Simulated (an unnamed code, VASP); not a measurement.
Given: the input of a run of the unnamed code on AlHg.

The input input.yaml:

```yaml
crystal:
  lattice:
    - [0.0306853, 3.06853, 3.06853]
    - [3.06853, 0.0306853, 3.06853]
    - [3.0992153, 3.0992153, 0.0]
  atoms:
    - { symbol: Al, position: [0.0, 0.0, 0.0] }
    - { symbol: Hg, position: [0.75, 0.75, 0.75] }
hamiltonian:
  xc: pbe
  pseudopotentials: { kind: paw }
kpoints:
  mp_grid: { grid: [8, 8, 8] }
scf:
  occupations: { method: fermi_dirac, width: 0.05 }
output:
  forces: true
  stress: true
  eigenvalues: true
relax:
  f_tol: 0.01
  max_steps: 40
```

Potentials or basis: unnamed-code PAW.

Run with:

```bash
$ dft run input.yaml --threads 2 --pin off --max-ram 5632MiB --backend cpu --events-out ev --progress --plain --runs-dir out
```

**Question.** Translate it to VASP 6.6.1. Potentials there: VASP PAW PBE potentials, release 64 (Al, Hg).

**Answer.** As run (the cutoff follows the program's own potentials):

The input INCAR:

```
PREC = Accurate
ENCUT = 520
EDIFF = 1E-6
ISMEAR = -1
SIGMA = 0.05
LREAL = False
LASPH = True
NELM = 100
ALGO = Normal
ISIF = 2
LWAVE = False
LCHARG = False
GGA = PE
IBRION = 2
NSW = 60
EDIFFG = -0.005
```

Contents of KPOINTS:

```
Automatic mesh
0
Gamma
  8 8 8
```

File POSCAR:

```
AlHg
1.0
    0.0306853000      3.0685300000      3.0685300000
    3.0685300000      0.0306853000      3.0685300000
    3.0992153000      3.0992153000      0.0000000000
Al Hg
1 1
Direct
    0.0000000000      0.0000000000      0.0000000000
    0.7500000000      0.7500000000      0.7500000000
```

Potentials or basis: VASP PAW PBE potentials, release 64 (Al, Hg).

The run is started by

```console
$ cat potpaw_PBE.64/Al/POTCAR potpaw_PBE.64/Hg/POTCAR > POTCAR
$ mpirun -np 1 vasp_std > vasp.out
```

Both were run:

|  | VASP | unnamed code | unnamed code less VASP |
| --- | --- | --- | --- |
| gap on the k mesh at the Fermi level, each at its own relaxed structure (eV) | none | none | - |
| energy change over the relaxation (meV/atom) | -1 | -1 | 0.0 |

A gap of «none» marks a metal or a gap that the smearing closes. The two sets of potentials don't hold the same shells in valence.

 The runs have no spin-orbit coupling, so splittings on Hg are missing.

Run times:

|  | unnamed code | VASP |
| --- | --- | --- |
| wall time | 8.4 s | not given |
| run on | 2 threads | 1 core |
| processor | Arm Neoverse V2 | AMD EPYC 9R45 (Zen 5) |
| launch command | `dft run input.yaml --threads 2 --pin off --max-ram 5632MiB --backend cpu --events-out ev --progress --plain --runs-dir out` | `mpirun -np 1 vasp_std > vasp.out` |

Each time is that of a single run on a shared host, so it is rough. The unnamed code's time covers its whole relaxation, of 3 steps. The unnamed code was a development build.
